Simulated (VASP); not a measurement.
Calculation: optB88-vdW, VASP's PBE PAW potentials (set 64) (plane waves; VASP).

VASP ran on this input.

POSCAR:
```
InAs
1.0
  0.0000000000   3.0300000000   3.0300000000
  3.0300000000   0.0000000000   3.0300000000
  3.0300000000   3.0300000000   0.0000000000
In As
1 1
Cartesian
  0.0000000000   0.0000000000   0.0000000000
  1.5150000000   1.5150000000   1.5150000000
```

**INCAR**
```
! general
SYSTEM  =InAs
PREC    =Accurate
ENCUT   =520   ! plane-wave cut-off (eV)
LREAL   =F   ! projection in real space or not
LASPH   =T

! electronic loop
EDIFF   =1E-6
NELM    =100
ALGO    =Normal
LMAXMIX =4   ! l cut-off of mixed one-centre charges

! smearing
ISMEAR  =0   ! Gaussian
SIGMA   =0.05

! functional
GGA     =BO
LUSE_VDW=T
AGGAC   =0.0
PARAM1  =0.1833333333
PARAM2  =0.22

! ions
IBRION  =2   ! conjugate gradients
NSW     =60
ISIF    =3   ! ions, shape and volume
EDIFFG  =-0.01

! output
LWAVE   =F
LCHARG  =F
```

**KPOINTS**
```
Automatic mesh
0
Gamma
7 7 7
0 0 0
```

POTCAR, in this order: In_d As (PBE.64 set). Program: vasp_std.

The resulting files:

File OSZICAR:
```
       N       E                     dE             d eps       ncg     rms          rms(c)
DAV:   1     0.122314490720E+03    0.12231E+03   -0.86429E+03   520   0.150E+03
DAV:   2     0.579758482310E+01   -0.11652E+03   -0.11299E+03   520   0.332E+02
DAV:   3    -0.290824265776E+01   -0.87058E+01   -0.86385E+01   690   0.941E+01
DAV:   4    -0.313593588959E+01   -0.22769E+00   -0.22741E+00   600   0.171E+01
DAV:   5    -0.314468468986E+01   -0.87488E-02   -0.87484E-02   779   0.294E+00    0.397E+00
DAV:   6    -0.285683296203E+01    0.28785E+00   -0.51226E-01   757   0.126E+01    0.221E+00
DAV:   7    -0.282940896521E+01    0.27424E-01   -0.15795E-01   710   0.342E+00    0.685E-01
DAV:   8    -0.282898401991E+01    0.42495E-03   -0.12681E-02   636   0.165E+00    0.210E-01
DAV:   9    -0.282924905431E+01   -0.26503E-03   -0.11721E-03   595   0.489E-01    0.126E-01
DAV:  10    -0.282929411855E+01   -0.45064E-04   -0.14723E-04   797   0.163E-01    0.820E-02
DAV:  11    -0.282930736913E+01   -0.13251E-04   -0.79172E-05   548   0.139E-01    0.872E-02
DAV:  12    -0.282930802464E+01   -0.65551E-06   -0.17254E-05   563   0.395E-02    0.986E-03
DAV:  13    -0.282930807008E+01   -0.45439E-07   -0.16808E-06   543   0.848E-03
   1 F= -.28293081E+01 E0= -.28291956E+01  d E =-.282931E+01
       N       E                     dE             d eps       ncg     rms          rms(c)
DAV:   1    -0.391477772712E+01   -0.10855E+01   -0.30023E+01   660   0.127E+02    0.583E+00
DAV:   2    -0.303554482031E+01    0.87923E+00   -0.17812E+00   630   0.300E+01    0.241E+00
DAV:   3    -0.286197518503E+01    0.17357E+00   -0.62906E-01   680   0.166E+01    0.717E-01
DAV:   4    -0.285998777599E+01    0.19874E-02   -0.26843E-02   560   0.197E+00    0.409E-01
DAV:   5    -0.285768411299E+01    0.23037E-02   -0.15185E-03   747   0.438E-01    0.258E-01
DAV:   6    -0.285719758321E+01    0.48653E-03   -0.61630E-04   748   0.309E-01    0.449E-02
DAV:   7    -0.285719603770E+01    0.15455E-05   -0.11545E-04   680   0.218E-01    0.259E-02
DAV:   8    -0.285719310273E+01    0.29350E-05   -0.29164E-05   605   0.105E-01    0.555E-03
DAV:   9    -0.285719362867E+01   -0.52594E-06   -0.68587E-07   325   0.123E-02
   2 F= -.28571936E+01 E0= -.28570812E+01  d E =-.278856E-01
       N       E                     dE             d eps       ncg     rms          rms(c)
DAV:   1    -0.295827745983E+01   -0.10108E+00   -0.23821E+00   665   0.314E+01    0.194E+00
DAV:   2    -0.287560196956E+01    0.82675E-01   -0.18710E-01   625   0.109E+01    0.678E-01
DAV:   3    -0.286264824756E+01    0.12954E-01   -0.40871E-02   685   0.441E+00    0.340E-01
DAV:   4    -0.286247359709E+01    0.17465E-03   -0.15937E-03   535   0.404E-01    0.217E-01
DAV:   5    -0.286230657032E+01    0.16703E-03   -0.16533E-04   647   0.145E-01    0.819E-02
DAV:   6    -0.286230445368E+01    0.21166E-05   -0.56673E-05   790   0.950E-02    0.181E-02
DAV:   7    -0.286230124091E+01    0.32128E-05   -0.64953E-06   654   0.407E-02    0.274E-03
DAV:   8    -0.286230109777E+01    0.14314E-06   -0.47960E-07   285   0.148E-02
   3 F= -.28623011E+01 E0= -.28621887E+01  d E =-.329930E-01
```

File OUTCAR:
```
------------------------ aborting loop because EDIFF is reached ----------------------------------------
  FORCE on cell =-STRESS in cart. coord.  units (eV):
  Direction    XX          YY          ZZ          XY          YZ          ZX
  --------------------------------------------------------------------------------------
  Total        0.0056166      0.0056166      0.0056166     -0.0000000     -0.0000000      0.0000000
  in kB        0.1525563      0.1525563      0.1525563     -0.0000000     -0.0000000      0.0000000
  external PRESSURE =       0.1525563 kB  Pullay stress =       0.0000000 kB
  volume of cell :       58.99
      direct lattice vectors                 reciprocal lattice vectors
    -0.000000000  3.089646156  3.089646156    -0.161830829  0.161830829  0.161830829
     3.089646156 -0.000000000  3.089646156     0.161830829 -0.161830829  0.161830829
     3.089646156  3.089646156  0.000000000     0.161830829  0.161830829 -0.161830829
  FREE ENERGIE OF THE ION-ELECTRON SYSTEM (eV)
  ---------------------------------------------------
  free  energy   TOTEN  =        -2.8623010978 eV

  energy  without entropy=       -2.8620762256  energy(sigma->0) =       -2.86218866

 reached required accuracy - stopping structural energy minimisation
```
(Selected blocks of OUTCAR.)

### CONTCAR
```
InAs
   1.00000000000000
    -0.0000000000000000    3.0896461559648056    3.0896461559648056
     3.0896461559648056   -0.0000000000000000    3.0896461559648056
     3.0896461559648056    3.0896461559648056    0.0000000000000000
  In              As
     1     1
Direct
     0.0000000000000000    0.0000000000000000    0.0000000000000000
     0.2500000000000000    0.2500000000000000    0.2500000000000000
```

File OUTCAR:
```
 val. band max:        3.7544767416   @ k =   0.0000   0.0000   0.0000

 cond. band min:       4.5054117619   @ k =   0.4286   0.0000   0.0000


 Fermi energy:         3.7697048232

 k-point     1 :       0.0000    0.0000    0.0000
  band No.  band energies     occupation
      1     -10.5751      2.00000
      2     -10.5751      2.00000
      3     -10.5751      2.00000
      4     -10.4735      2.00000
      5     -10.4735      2.00000
      6      -7.7537      2.00000
      7       3.0674      2.00000
      8       3.7545      1.33334
      9       3.7545      1.33334
     10       3.7545      1.33332
     11       7.5907      0.00000
     12       7.5907      0.00000
     13       7.5907      0.00000

 k-point     2 :       0.1429    0.0000    0.0000
  band No.  band energies     occupation
      1     -10.5938      2.00000
      2     -10.5693      2.00000
      3     -10.5693      2.00000
      4     -10.4736      2.00000
      5     -10.4736      2.00000
      6      -7.5696      2.00000
      7       1.5038      2.00000
      8       3.5368      2.00000
      9       3.5368      2.00000
     10       4.6485      0.00000
     11       7.7707      0.00000
     12       7.9110      0.00000
     13       7.9110      0.00000

 k-point     3 :       0.2857    0.0000    0.0000
  band No.  band energies     occupation
      1     -10.6336      2.00000
      2     -10.5579      2.00000
      3     -10.5579      2.00000
      4     -10.4718      2.00000
      5     -10.4718      2.00000
      6      -7.0857      2.00000
      7      -0.3136      2.00000
      8       3.1454      2.00000
      9       3.1454      2.00000
     10       4.6946      0.00000
     11       8.3262      0.00000
     12       8.3262      0.00000
     13       9.0651      0.00000

 k-point     4 :       0.4286    0.0000    0.0000
  band No.  band energies     occupation
      1     -10.6636      2.00000
      2     -10.5510      2.00000
      3     -10.5510      2.00000
...
```

Energy and stress use the plane-wave basis of the starting cell. Unless said otherwise, spin-orbit coupling is left out, though it shifts the bands of the heavy elements here.

The compound is InAs in the zinc blende structure. This run relaxes it. At this level it comes out without a gap, though real InAs is a semiconductor: at Γ the s-like conduction state (band 7) has dropped below the threefold p-like level (bands 8 to 10), which is left partly filled. The printed band maximum and minimum therefore don't bound a gap. Symmetry was kept, so distortions that lower it aren't found.
